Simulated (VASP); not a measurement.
Input of a VASP 6.6.1 run:

The input INCAR:

```
SYSTEM = SiSO
  PREC = Accurate
  ENCUT = 520
  EDIFF = 1E-6
  ISMEAR = 0
  SIGMA = 0.1
  LREAL = .FALSE.
  LASPH = .TRUE.
  NELM = 100
  ALGO = Normal
  ISIF = 2
  LWAVE = .FALSE.
  LCHARG = .FALSE.
  LDIPOL = .TRUE.
  IDIPOL = 3
  DIPOL = 0.5 0.5 0.500
  GGA = PE
  IVDW = 12
  NBANDS = 15
```

The input KPOINTS:

```
Automatic mesh
0
G
  9 9 1
  0 0 0
```

Contents of POSCAR:

```
SiSO
1.0
    2.9923273150      0.0000000000      0.0000000000
   -1.4961636575      2.5914314712      0.0000000000
    0.0000000000      0.0000000000     32.0000000000
Si O S
1 1 1
Direct
    0.0000000000      0.0000000000      0.5052042782
    0.3333333333      0.6666666667      0.5325395452
    0.6666666667      0.3333333333      0.4622561766
```

Potentials or basis: VASP PAW PBE potentials, release 64 (Si, O, S).

Run with:

```console
$ cat potpaw_PBE.64/Si/POTCAR potpaw_PBE.64/O/POTCAR potpaw_PBE.64/S/POTCAR > POTCAR
$ mpirun -np 1 vasp_std > vasp.out
```

Task: Estimate the largest force.

Result: 0.051 eV/Å.

Task: Predict the dispersion energy per atom.

Result: -0.195 eV.

Forces in eV/Å, atoms in the order of the input:
```
Si   0.000  0.000 -0.051
O    0.000  0.000  0.016
S    0.000  0.000  0.035
```

Cost: the PBE+D3(BJ) single point behind this (3 atoms in its input) took 33 s of wall time on one MPI rank of Intel Xeon 6975P-C (Granite Rapids). The host was shared, so the time is rough.
